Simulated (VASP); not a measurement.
All values below come from PBE GGA, VASP's PBE PAW potentials (set 64) (plane waves; VASP).

The input files of a VASP run:

**POSCAR**
```
PbTe
1.0
  0.0000000000   2.9939131507   2.9939131507
  2.9939131507   0.0000000000   2.9939131507
  2.9939131507   2.9939131507   0.0000000000
Te Pb
1 1
Direct
  0.5000000000   0.5000000000   0.5000000000
  0.0000000000   0.0000000000   0.0000000000
```

**KPOINTS**
```
Automatic mesh
0
G
  8 8 8
```

### INCAR
```
# general
SYSTEM   =  PbTe
PREC     =  Accurate
ENCUT    =  500
LREAL    =  .FALSE.
LASPH    =  .TRUE.

# electronic loop
EDIFF    =  1E-6
NELM     =  100
ALGO     =  Normal
LMAXMIX  =  4

# smearing
ISMEAR   =  0
SIGMA    =  0.05

# functional
GGA      =  PE

# ions
IBRION   =  2
NSW      =  40
ISIF     =  3
EDIFFG   =  -0.02
PSTRESS  =  300

# output
LWAVE    =  .FALSE.
LCHARG   =  .FALSE.
```

POTCAR, in this order: Te Pb_d (PBE.64 set). Program: vasp_std.

Energy and stress use the plane-wave basis of the starting cell. Unless said otherwise, spin-orbit coupling is left out, though it shifts the bands of the heavy elements here.

Problem. What does the run give for the energy per atom (σ→0, without the pV term) and volume per atom?

Solution. 
energy per atom (σ→0): -3046 meV/atom
volume per atom: 24.91 Å³/atom

### OSZICAR
```
...
DAV:   1    -0.609614508180E+01    0.38619E-01   -0.11735E-01  1016   0.695E+00    0.370E-01
DAV:   2    -0.609297088984E+01    0.31742E-02   -0.65536E-03   998   0.179E+00    0.123E-01
DAV:   3    -0.609241348985E+01    0.55740E-03   -0.21436E-03  1028   0.918E-01    0.205E-02
DAV:   4    -0.609241678817E+01   -0.32983E-05   -0.51388E-05   836   0.696E-02    0.215E-02
DAV:   5    -0.609242202403E+01   -0.52359E-05   -0.80786E-06  1018   0.284E-02    0.973E-03
DAV:   6    -0.609242323642E+01   -0.12124E-05   -0.71736E-07   478   0.108E-02    0.288E-03
DAV:   7    -0.609242298128E+01    0.25514E-06   -0.84333E-08   442   0.390E-03
   4 F= 0.32348599E+01 E0= 0.32348621E+01  d E =-.128422E+00
```

F and E0 in the last line of OSZICAR include the pV term, so they are enthalpies of the whole cell. The compound is PbTe in the rock salt structure. This run relaxes it under an external pressure of 30 GPa, where the structure is hypothetical: real PbTe has turned into denser phases by then. Symmetry was kept, so distortions that lower it aren't found.
